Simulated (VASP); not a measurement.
These are LDA (Ceperley-Alder, Perdew-Zunger), VASP's LDA PAW potentials (set 64) (plane waves; VASP) values and carry that method's errors.

A VASP calculation is set up with these files.

### POSCAR
```
ZrN
1.0
  0.0000000000   2.2642074122   2.2642074122
  2.2642074122   0.0000000000   2.2642074122
  2.2642074122   2.2642074122   0.0000000000
Zr N
1 1
Cart
  2.2642074122   2.2642074122   0.0000000000
  2.2642074122   2.2642074122   2.2642074122
```

INCAR:
```
SYSTEM = ZrN
PREC = Accurate
ENCUT = 520
EDIFF = 1E-6
NELM = 100
ALGO = Normal
LREAL = .FALSE.
LASPH = .TRUE.
ISMEAR = 1
SIGMA = 0.1
LMAXMIX = 4
LWAVE = .FALSE.
LCHARG = .FALSE.
IBRION = 2
ISIF = 3
NSW = 60
EDIFFG = -0.01
```

KPOINTS:
```
K-points
0
G
13 13 13
```

POTCAR, in this order: Zr_sv N (LDA.64 set). Program: vasp_std.

**Question.** What will the output report for the number of irreducible k-points (NKPTS), number of bands (NBANDS), largest plane-wave count, number of space-group operations, FFT grid (NGX, NGY, NGZ)?

**Answer.** 
```
Property                                       Value
--------------------------------------  ------------
number of irreducible k-points (NKPTS)            84
number of bands (NBANDS)                          12
largest plane-wave count                         637
number of space-group operations                  48
FFT grid (NGX, NGY, NGZ)                24 × 24 × 24
```

The compound is ZrN in the rock salt structure. It was relaxed first. The start is the result of an earlier pass. The electron count is odd and the run is not spin-polarised, which forces a metal.
